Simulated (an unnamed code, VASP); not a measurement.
**AlP: VASP beside the unnamed code**

Wanted: the spread between two codes on one cell, functional and k mesh. The cell is generated by rule, not measured, and may not be a known phase. The cell is taken from a series of runs on this material, whose earlier steps may have relaxed, scaled, displaced or heated it; both programs get it as it stands. Other levels of theory on this material are compared in a session of their own.

Program: the unnamed code. Level of theory: plane waves, with VASP 6.6.1 beside it; PBE. Results are calculated unless marked as measured.

The structure was built from a prototype and need not be the compound's stable phase.

**1. The starting structure**

It takes space group Pm-3m (No. 221, cubic). The conventional cell has a = 3.121 Å, b = 3.121 Å, c = 3.121 Å, α = 90.00°, β = 90.00°, γ = 90.00°. Al has 8 P at 2.70 Å nearest. Nearest to P lie 8 Al at 2.70 Å. Farther neighbours are not listed.

Structure file:

```cif
data_structure
_symmetry_space_group_name_H-M 'Pm-3m'
_symmetry_Int_Tables_number 221
_cell_length_a 3.1210
_cell_length_b 3.1210
_cell_length_c 3.1210
_cell_angle_alpha 90.000
_cell_angle_beta 90.000
_cell_angle_gamma 90.000
_cell_volume 30.40
loop_
_atom_site_label
_atom_site_type_symbol
_atom_site_symmetry_multiplicity
_atom_site_Wyckoff_symbol
_atom_site_fract_x
_atom_site_fract_y
_atom_site_fract_z
_atom_site_occupancy
Al1 Al 1 a 0.00000 0.00000 0.00000 1
P1 P 1 b 0.50000 0.50000 0.50000 1
```

**2. The unnamed code: zone-centre phonons, PBE**

The unnamed code runs on its default PAW (the set named soft_2) files.

Second derivatives magnify differences that forces hide, and they need a tight electronic threshold.

File input.yaml:

```yaml
crystal:
  lattice:
    - [3.1209647278, 0.0, 0.0]
    - [0.0, 3.1209647278, 0.0]
    - [0.0, 0.0, 3.1209647278]
  atoms:
    - { symbol: Al, position: [0.0, 0.0, 0.0] }
    - { symbol: P, position: [0.5, 0.5, 0.5] }
kpoints:
  mp_grid: { grid: [12, 12, 12] }
hamiltonian:
  xc: pbe
scf:
  occupations: { method: methfessel_paxton, width: 0.15 }
output:
  eigenvalues: true
phonons:
  method: dfpt
```

Started as:

```
$ dft run input.yaml --threads 4 --pin off --max-ram 7168MiB --backend cpu --events-out ev --progress --plain --runs-dir out
```

Numbers of over 12 decimals in the logs are rounded to 6 here.

The program printed:

```text
Engine: dft, aarch64-unknown-linux-gnu
Pseudopotentials: kind: paw
Pseudopotential: Al, paw, valence charge 3, recommended cutoff 420 eV (normal), Al.paw
Pseudopotential: P, paw, valence charge 5, recommended cutoff 420 eV (normal), P.paw
Functional definition: PBE
  parameter kappa = 0.804
  parameter beta = 0.066725
  exchange = pbe_x(kappa = kappa, mu = beta*pi^2/3)
  correlation = pbe_c(beta = beta)
Crystal: 2 atoms, lattice volume = 30.400 Å³
Basis set: ecut = 420 eV, 619 PW (Γ), exchange–correlation on 48×48×48 points (8 copies of the dense FFT grid, shifted against one another)
Bands: 8, of which v1, the nominal top of the filled ones, is band 4 counted from 1 (3 counted from 0)
Symmetry: 48 space group operations
k-points: 196 of 1728 (irreducible under 8 space group operations, time reversal used)
Non-local potential: Al, projectors of the file, l = 0: 2, l = 1: 2, l = 2: 1
Non-local potential: P, projectors of the file, l = 0: 2, l = 1: 2, l = 2: 2
PAW form: soft (Blöchl's): semilocal exchange-correlation on the pseudo side does not see the compensation charge
PAW one-centre angular grid: Al, 110 points (default); XC on 64 Gauss nodes
PAW one-centre angular grid: P, 110 points (default); XC on 64 Gauss nodes
Initial density: superposition of atomic densities (neutral atoms: chi_scale 0, normalization atom), corrected by the library's trained network
Initial wavefunctions: pseudopotential atomic-orbital guess
Functional: x = pbe(κ = 0.804, μ = 0.219515), c = pbe(β = 0.066725)
SCF iter   1: F=—  HF=-1292.949495 eV  |F-HF|=—  |Δ(HF+E_count)|=         —  Δρ=2.94e-3  dr2=4.98e-3  ethr=1.77e-3  ⟨swp⟩=5.2  Hψ=12480  notcnv=0
preconditioner: auto → none  [metal: Δε(μ)=0.016 eV  Ē_g=10.137 eV  σ=0.150 eV  W_gap=0.09  n_scr=6 (ndim 8)  ℏωp=19.0 eV  f_vac=0.000  D(μ)=1.26/eV (n_scr^D=6)  sad-step TF]
SCF iter   2: F=—  HF=-1292.948153 eV  |F-HF|=—  |Δ(HF+E_count)|=   1.34e-3  S|Δr|=    0.00e0  Δρ=1.48e-3  dr2=1.26e-3  ethr=6.23e-5  ⟨swp⟩=1.0  Hψ=3153  notcnv=0
SCF iter   3: F=—  HF=-1292.947803 eV  |F-HF|=—  |Δ(HF+E_count)|=   3.50e-4  S|Δr|=    0.00e0  Δρ=1.85e-4  dr2=1.06e-5  ethr=1.58e-5  ⟨swp⟩=2.2  Hψ=2219  notcnv=0
SCF iter   4: F=—  HF=-1292.947797 eV  |F-HF|=—  |Δ(HF+E_count)|=   6.06e-6  S|Δr|=    0.00e0  Δρ=4.10e-5  dr2=9.44e-7  ethr=1.32e-7  ⟨swp⟩=2.0  Hψ=2303  notcnv=0
SCF iter   5: F=—  HF=-1292.947797 eV  |F-HF|=—  |Δ(HF+E_count)|=   3.92e-7  S|Δr|=    0.00e0  Δρ=4.97e-6  dr2=1.16e-8  ethr=1.18e-8  ⟨swp⟩=2.2  Hψ=2259  notcnv=0
SCF iter   6: F=—  HF=-1292.947797 eV  |F-HF|=—  |Δ(HF+E_count)|=   1.97e-9  S|Δr|=    0.00e0  Δρ=7.09e-7  dr2=2.51e-10  ethr=1.45e-10  ⟨swp⟩=2.1  Hψ=2246  notcnv=0
SCF iter   7: F=-1292.947797 eV  HF=-1292.947797 eV  |F-HF|=1.14e-12  |Δ(HF+E_count)|=  5.62e-11  S|Δr|=    0.00e0  Δρ=5.00e-8  dr2=1.45e-12  ethr=1.00e-12  ⟨swp⟩=7.1  Hψ=8529  notcnv=0
SCF 1 converged in 7 iterations: F = -1292.947797 eV  dr2 = 1.45e-12
  greatest PAW one-centre occupation: 0.820 electrons in one spin orbital (limit 2), on the P atom at site 1 (counted from 0), in its partial waves of l = 0
DFPT response loops at Γ: preconditioner auto → Kerker (q_TF=auto, 2.184 Å⁻¹) (partly filled bands, converged f_vac=0.000); β = 1.00, the filter's whole step (`scf.mixing.beta` (0.50) is not read by the response loops under this deck's `scf.mixing.preconditioner`; to damp them name `kerker` or `kerker_dos`, under which they read `scf.mixing.beta`, and type it under 1.00, their step now; both keys bind the ground state too); Broyden in place of MSR1
SCF converged after 7 iterations
Stability not checked: this state was not tested for a lower state beside it, because cold or Methfessel-Paxton smearing, or corrected tetrahedra, fill the levels in a way that the test cannot read (fill_not_monotonic; see scf.lower_state_search)
Free energy (F): -1292.947797 eV
Harris-Foulkes:  -1292.947797 eV  (|F-HF|=1.14e-12)
Internal energy: -1292.946774 eV  (E = F + TS)
E sigma→0 (E₀):  -1292.947541 eV
Entropy (-TS):   -0.001023 eV (-0.511 meV/atom)
Fermi energy:    9.535147 eV
--- Per-component energies (eV) ---
  E_band       = 31.835490
  E_kinetic    = 93.640889
  E_local      = -24.239133  (includes V_loc(G=0)·N_el)
  E_nonlocal   = 43.697573
  E_hartree    = 10.082048
  E_xc         = -101.692439
  E_vxc        = -90.472730  (∫ρ·V_xc dr)
  E_paw        = -1036.391165  (= ΣΔE_a)
  E_vpaw       = -10.955212  (= ΣTr[D̂ρ^β])
  E_aug_tail   = 0.000001  (compensation charges beyond the density's cutoff)
  E_ewald      = -278.044548
  E_smearing   = -0.001023  (= −TS)
  E_closure    = -0.000000  (closes the sum)
  Σ components = -1292.947797   (vs F -1292.947797, Δ=0.00e0)
--- Band table (eV; the first three rows and the last of 196) ---
  k-point 0: bands = ["-4.6369", "8.7163", "8.7163", "8.7163", "10.5087", "12.3981", "12.3981", "21.3335"]
  k-point 1: bands = ["-4.5425", "7.5373", "8.7925", "8.7925", "10.9712", "12.5020", "13.3498", "20.2089"]
  k-point 2: bands = ["-4.2624", "5.7350", "9.0161", "9.0161", "11.4025", "12.8135", "15.3613", "18.6921"]
  k-point 195: bands = ["1.7856", "5.7034", "5.7034", "5.7034", "8.5530", "8.5530", "8.5530", "10.6227"]
--- Phonons (Γ-DFPT): 2 representative perturbations + reference, on 196 of 1728 k-points (Σ response iterations 6) ---
  k mesh reduced under 8 symmetry operations, with k and −k counted as one. Each operation leaves every solved perturbation unchanged. A smaller set is not used because it would not reduce the number of displacements times k-points to solve
  ASR residual: 2.059e-5 → 0.000e0 eV/Å²; symmetrization residual: 3.661e-7 eV/Å²
  ASR residual per site (eV/Å²): 1.68e-6 2.06e-5
  Γ frequencies (cm⁻¹): 0.00 0.00 0.00 151.81 151.81 151.81
  non-analytic LO–TO correction: not included (Born effective charges unavailable; polar crystals: no LO–TO splitting at Γ)
```

It took 3 s on 4 threads of Arm Neoverse V2, shared host; peak memory 0.43 GiB.

Reading the cycles: dr2 is the Hartree energy of the density residual (eV), the measure of convergence; HF is the Harris–Foulkes estimate of the energy, which meets the free energy F at convergence.

**3. VASP: zone-centre phonons, PBE**

The same cell, functional, mesh and smearing now go to VASP, with its own data sets.

Lines of VASP's logs that name or quote its potential files are left out.

File INCAR:

```
SYSTEM = AlP
PREC = Accurate
ENCUT = 500
EDIFF = 1E-08
NELM = 120
ISMEAR = 1
SIGMA = 0.15
LREAL = .FALSE.
ALGO = Normal
GGA = PE
NBANDS = 10
LORBIT = 11
LWAVE = .FALSE.
LCHARG = .FALSE.
ISIF = 2
IBRION = 8
LASPH = .TRUE.
GGA_COMPAT = .FALSE.
KPAR = 2
```

File POSCAR:

```
AlP
1.0
    3.1209647278      0.0000000000      0.0000000000
    0.0000000000      3.1209647278      0.0000000000
    0.0000000000      0.0000000000      3.1209647278
Al P
1 1
Direct
    0.0000000000      0.0000000000      0.0000000000
    0.5000000000      0.5000000000      0.5000000000
```

File KPOINTS:

```
Automatic mesh
0
Gamma
12 12 12
0 0 0
```

PAW data sets: Al and P (PBE family, release 64).

Started as:

```
$ mpirun -np 2 vasp_std
```

The program printed:

```text
[banner, memory and clock lines left out]
running    2 mpi-ranks, on    1 nodes
 distrk:  each k-point on    1 cores,    2 groups
 distr:  one band on    1 cores,    1 groups

 POSCAR found type information on POSCAR AlP
 POSCAR found :  2 types and       2 ions
 LDA part: xc-table for (Slater+PW92), standard interpolation
 POSCAR, INCAR and KPOINTS ok, starting setup
 FFT: planning ... GRIDC
 FFT: planning ... GRID_SOFT
 FFT: planning ... GRID
 WAVECAR not read
 entering main loop
       N       E                     dE             d eps       ncg     rms          rms(c)
DAV:   1     0.874615176448E+01    0.87462E+01   -0.31544E+03  1704   0.609E+02
DAV:   2    -0.840110143846E+01   -0.17147E+02   -0.16369E+02  2194   0.850E+01
DAV:   3    -0.897614487870E+01   -0.57504E+00   -0.57167E+00  2084   0.150E+01
DAV:   4    -0.897896504339E+01   -0.28202E-02   -0.28194E-02  2188   0.124E+00
DAV:   5    -0.897898312798E+01   -0.18085E-04   -0.18084E-04  2086   0.884E-02    0.408E+00
DAV:   6    -0.889577691703E+01    0.83206E-01   -0.14343E-01  1974   0.154E+00    0.242E+00
DAV:   7    -0.888089075657E+01    0.14886E-01   -0.31049E-02  2142   0.817E-01    0.794E-01
DAV:   8    -0.887881930648E+01    0.20715E-02   -0.25199E-03  1886   0.288E-01    0.834E-02
DAV:   9    -0.887882169418E+01   -0.23877E-05   -0.66128E-05  2108   0.574E-02    0.383E-02
DAV:  10    -0.887882137547E+01    0.31871E-06   -0.54813E-06  1986   0.139E-02    0.162E-02
DAV:  11    -0.887882049629E+01    0.87918E-06   -0.97745E-08  2214   0.224E-03    0.357E-03
DAV:  12    -0.887882032324E+01    0.17305E-06   -0.20343E-08  1808   0.839E-04    0.144E-03
DAV:  13    -0.887882038184E+01   -0.58592E-07   -0.25689E-09  1078   0.294E-04    0.582E-05
DAV:  14    -0.887882038240E+01   -0.56116E-09   -0.12684E-10  1028   0.857E-05
   1 F= -.88788204E+01 E0= -.88784816E+01  d E =-.101635E-02
 Linear response reoptimize wavefunctions to high precision
DAV:   1    -0.887882038321E+01   -0.80962E-09   -0.10213E-11  1086   0.239E-05
DAV:   2    -0.887882038323E+01   -0.21998E-10   -0.12009E-12  1008   0.986E-06
 Linear response DOF=           2
 Linear response progress:
  Degree of freedom:   1/  2
       N       E                     dE             d eps       ncg     rms          rms(c)
RMM:   1    -0.537164769419E-02   -0.53716E-02    0.10450E-02  8086   0.531E-01
RMM:   2    -0.550594333248E-02   -0.13430E-03   -0.14024E-04  6175   0.866E-02    0.584E-02
RMM:   3    -0.547609023454E-02    0.29853E-04   -0.48973E-05  6275   0.332E-02    0.311E-02
RMM:   4    -0.550348529647E-02   -0.27395E-04   -0.19694E-05  6314   0.217E-02    0.101E-02
RMM:   5    -0.550575806638E-02   -0.22728E-05   -0.61477E-07  6313   0.649E-03    0.772E-04
RMM:   6    -0.550651590269E-02   -0.75784E-06   -0.12423E-08  6549   0.665E-04    0.510E-04
RMM:   7    -0.550608777244E-02    0.42813E-06   -0.11435E-09  6572   0.197E-04    0.465E-05
RMM:   8    -0.550614339657E-02   -0.55624E-07    0.25813E-10  6811   0.532E-05    0.409E-05
RMM:   9    -0.550618186754E-02   -0.38471E-07    0.11802E-08  6857   0.262E-05    0.376E-06
RMM:  10    -0.550618323391E-02   -0.13664E-08    0.52194E-09  6719   0.171E-05    0.886E-07
 first order change of Fermi-energy   0.34373E-03
 force on displaced ion       1 direction 1 :  -1.217   0.000   0.000
 Linear response progress:
  Degree of freedom:   2/  2
       N       E                     dE             d eps       ncg     rms          rms(c)
RMM:   1    -0.424103733208E-01   -0.42410E-01    0.50664E-02  8208   0.131E+00
RMM:   2    -0.429254601702E-01   -0.51509E-03   -0.66665E-04  6141   0.176E-01    0.701E-02
RMM:   3    -0.431275462642E-01   -0.20209E-03   -0.79429E-05  6218   0.424E-02    0.356E-02
RMM:   4    -0.433447216971E-01   -0.21718E-03   -0.40487E-05  6246   0.297E-02    0.937E-03
RMM:   5    -0.433315432608E-01    0.13178E-04   -0.18198E-06  6438   0.849E-03    0.232E-03
RMM:   6    -0.433369001844E-01   -0.53569E-05   -0.24503E-08  6503   0.948E-04    0.124E-03
RMM:   7    -0.433401278963E-01   -0.32277E-05   -0.88426E-09  6573   0.644E-04    0.504E-05
RMM:   8    -0.433401696040E-01   -0.41708E-07   -0.48974E-10  6864   0.864E-05    0.497E-05
RMM:   9    -0.433400835101E-01    0.86094E-07   -0.64658E-09  6945   0.538E-05    0.210E-06
RMM:  10    -0.433400902993E-01   -0.67892E-08   -0.28505E-08  6824   0.441E-05    0.674E-07
 first order change of Fermi-energy  -0.53712E-03
 force on displaced ion       2 direction 1 :  -1.221  -0.000  -0.000
 Linear response finished
```

Parts of OUTCAR (step 3):

```text
ion  position               nearest neighbor table
   1  0.000  0.000  0.000-   2 2.70   2 2.70   2 2.70   2 2.70   2 2.70   2 2.70   2 2.70   2 2.70

  LATTYP: Found a simple cubic cell.
 ALAT       =     3.1209647278

 Subroutine GETGRP returns: Found 48 space group operations
 (whereof 48 operations were pure point group operations)

The static configuration has the point symmetry O_h .

 Found     84 irreducible k-points:

   k-points           NKPTS =     84   k-points in BZ     NKDIM =     84   number of bands    NBANDS=     10

   dimension x,y,z NGX =    24 NGY =   24 NGZ =   24
   dimension x,y,z NGXF=    48 NGYF=   48 NGZF=   48

   ENCUT  =  500.0 eV  36.75 Ry    6.06 a.u.   5.69  5.69  5.69*2*pi/ulx,y,z

   NELECT =       8.0000    total number of electrons

 k-points in reciprocal lattice and weights: Automatic mesh
   0.00000000  0.00000000  0.00000000       0.001
   0.08333333  0.00000000  0.00000000       0.003
   0.16666667  0.00000000  0.00000000       0.003
   0.25000000  0.00000000  0.00000000       0.003
   0.33333333  0.00000000  0.00000000       0.003
   0.41666667  0.00000000  0.00000000       0.003
   0.50000000  0.00000000  0.00000000       0.002
   0.08333333  0.08333333  0.00000000       0.007
   0.16666667  0.08333333  0.00000000       0.014
[...]
0.50000000  0.50000000  0.41666667       0.003
   0.50000000  0.50000000  0.50000000       0.001

 average (electrostatic) potential at core
       1 -72.0241       2 -80.0335

  Total       -0.0191334     -0.0191334     -0.0191334      0.0000000      0.0000000     -0.0000000
  in kB       -1.0084055     -1.0084055     -1.0084055      0.0000000      0.0000000     -0.0000000
  external PRESSURE =      -1.0084055 kB  Pullay stress =       0.0000000 kB

  energy-cutoff  :      500.00
  volume of cell :       30.40
      direct lattice vectors                 reciprocal lattice vectors
     3.120964728  0.000000000  0.000000000     0.320413746  0.000000000  0.000000000
     0.000000000  3.120964728  0.000000000     0.000000000  0.320413746  0.000000000
     0.000000000  0.000000000  3.120964728     0.000000000  0.000000000  0.320413746

 POSITION                                       TOTAL-FORCE (eV/Angst)
 -----------------------------------------------------------------------------------
      0.00000      0.00000      0.00000         0.000000      0.000000      0.000000
      1.56048      1.56048      1.56048         0.000000      0.000000      0.000000
 -----------------------------------------------------------------------------------
    total drift:                               -0.000000     -0.000000     -0.000000

 Eigenvectors and eigenvalues of the dynamical matrix
 ----------------------------------------------------

   1 f  =    4.545110 THz    28.557769 2PiTHz  151.608556 cm-1    18.797057 meV
             X         Y         Z           dx          dy          dz
      0.000000  0.000000  0.000000     0.730584    0.000000    0.000000
      1.560482  1.560482  1.560482    -0.682823    0.000000    0.000000

   2 f  =    4.545110 THz    28.557769 2PiTHz  151.608556 cm-1    18.797057 meV
             X         Y         Z           dx          dy          dz
      0.000000  0.000000  0.000000    -0.000000    0.730584   -0.000000
      1.560482  1.560482  1.560482    -0.000000   -0.682823    0.000000

   3 f  =    4.545110 THz    28.557769 2PiTHz  151.608556 cm-1    18.797057 meV
             X         Y         Z           dx          dy          dz
      0.000000  0.000000  0.000000     0.000000    0.000000    0.730584
      1.560482  1.560482  1.560482     0.000000    0.000000   -0.682823

   4 f/i=    0.003171 THz     0.019927 2PiTHz    0.105790 cm-1     0.013116 meV
             X         Y         Z           dx          dy          dz
      0.000000  0.000000  0.000000     0.436062   -0.514480   -0.106803
      1.560482  1.560482  1.560482     0.466563   -0.550467   -0.114274

   5 f/i=    0.003171 THz     0.019927 2PiTHz    0.105790 cm-1     0.013116 meV
             X         Y         Z           dx          dy          dz
      0.000000  0.000000  0.000000     0.293099    0.122968    0.604334
      1.560482  1.560482  1.560482     0.313600    0.131569    0.646605

   6 f/i=    0.003171 THz     0.019927 2PiTHz    0.105790 cm-1     0.013116 meV
             X         Y         Z           dx          dy          dz
      0.000000  0.000000  0.000000    -0.436108   -0.431782    0.299368
      1.560482  1.560482  1.560482    -0.466612   -0.461984    0.320307

 ELASTIC MODULI CONTR FROM IONIC RELAXATION (kBar)
 Direction    XX          YY          ZZ          XY          YZ          ZX
 --------------------------------------------------------------------------------
 XX           0.0000      0.0000      0.0000      0.0000      0.0000      0.0000
 YY           0.0000      0.0000      0.0000      0.0000      0.0000      0.0000
 ZZ           0.0000      0.0000      0.0000      0.0000      0.0000      0.0000
 XY           0.0000      0.0000      0.0000      0.0000      0.0000      0.0000
 YZ           0.0000      0.0000      0.0000      0.0000      0.0000      0.0000
 ZX           0.0000      0.0000      0.0000      0.0000      0.0000      0.0000
 --------------------------------------------------------------------------------
```

**4. Side by side**

Known differences besides the potentials themselves: the cutoff is 420 eV in the unnamed code and 500 eV in VASP. Total energies have different zeros and are not compared.

Compared:

```csv
quantity,unnamed code,VASP,difference
optical mode 1 to 3 (cm⁻¹),151.8,151.6,+0.13 %
```

Modes are paired by rising frequency, not by their patterns, so a pair may set unlike modes beside each other; they are those without the splitting of longitudinal modes.

**5. Results**

| Property | Result |
| --- | --- |
| r.m.s. difference of the optical zone-centre modes, each program's sorted by frequency (zone-centre phonons, PBE) | 0.20 cm⁻¹ |

**Reading.** The r.m.s. difference of the optical zone-centre modes, each program's sorted by frequency is 0.20 cm⁻¹ (zone-centre phonons, PBE). 7 further pairs of this series are not shown here. Such differences can come from data sets, numerical settings and the points named under the comparisons, not from the functional's error against experiment.

[Lines on the potential files, build, host, timing and source positions are cut from VASP's logs without a mark.]

[Logs are printed without paths, hosts, clocks, repeated set-up lines and the standing remarks that a program may print on its own settings, such as how far it seeks lower states.]

[Hosts, paths, dates, database ids (printed as entryN), source tags and the programs' standing remarks are cut or masked in the printed files.]

[VASP runs that did not converge can be left out without a line of their own.]
